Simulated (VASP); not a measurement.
OSZICAR of a VASP run on CuSi63:

### OSZICAR
```
       N       E                     dE             d eps       ncg     rms          rms(c)
DAV:   1    -0.324915872630E+03   -0.32492E+03   -0.31799E-05   856   0.180E-02    0.632E-03
RMM:   2    -0.324915871523E+03    0.11074E-05   -0.17986E-05   681   0.848E-03    0.951E-03
RMM:   3    -0.324915870238E+03    0.12842E-05   -0.98433E-06   570   0.110E-02    0.369E-03
RMM:   4    -0.324915870126E+03    0.11237E-06   -0.18899E-06   505   0.556E-03
   1 F= -.32491587E+03 E0= -.32490510E+03  d E =-.215324E-01  mag=     1.0000
```

Question: Which electronic solver shows in the log?

Answer: It is blocked Davidson (ALGO = Normal, or the opening steps of other solvers) and then RMM-DIIS (ALGO = Fast or VeryFast). The INCAR had ALGO = Fast.

Question: How was spin treated?

Answer: Collinear spin (ISPIN = 2): the summary line carries one mag value, 1.00 μB in the cell.

Question: Can the final energy be trusted as converged?

Answer: The calculation finished and met its thresholds. It stopped with EDIFF = 1E-6, NELM = 100 (PBE GGA, plane waves, VASP's PBE PAW potentials (set 64)). The cell is charged, with a uniform compensating background.  The supercell is sampled at Γ alone, which is coarse: total energies, pressure and levels can be off, energies of defects by several tenths of an eV.

The cell is a supercell with a defect, built from Si (diamond): Cu_Si, charge -2. The total moment is imposed (NUPDOWN), so this need not be the lowest spin state.
